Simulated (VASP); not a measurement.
Input:

```
CELL_PARAMETERS angstrom
      1.82738    -3.19677     0.00000
      1.82738     3.19677     0.00000
      0.00000     0.00000     5.71007
ATOMIC_POSITIONS crystal
  Gd 0.33333 0.66667 0.25000
  Gd 0.66667 0.33333 0.75000
```

Computed with PBE GGA, VASP's PBE PAW potentials (set 64) (plane waves; VASP). Numerical set-up: 480 eV cut-off, 10×10×6 Γ-centred mesh, first-order Methfessel-Paxton smearing of 0.10 eV, potentials Gd_3.

The 4f electrons are frozen in the core of the lanthanide potential, so 4f levels, which can set the real gap, and their magnetism are missing.

Q: Estimate the energy per atom (σ→0), band gap (on the k-mesh) with the smallest direct gap where there is one.

A: 
```
Quantity                                                    Result
------------------------  ----------------------------------------
band gap (on the k-mesh)  none (metal, semimetal or under 0.01 eV)
energy per atom (σ→0)                               -4.582 eV/atom
```

Total energies compare only between runs with the same potentials, cut-off and functional.

The compound is Gd in the hcp structure. This cell was strained or had an atom moved on purpose.
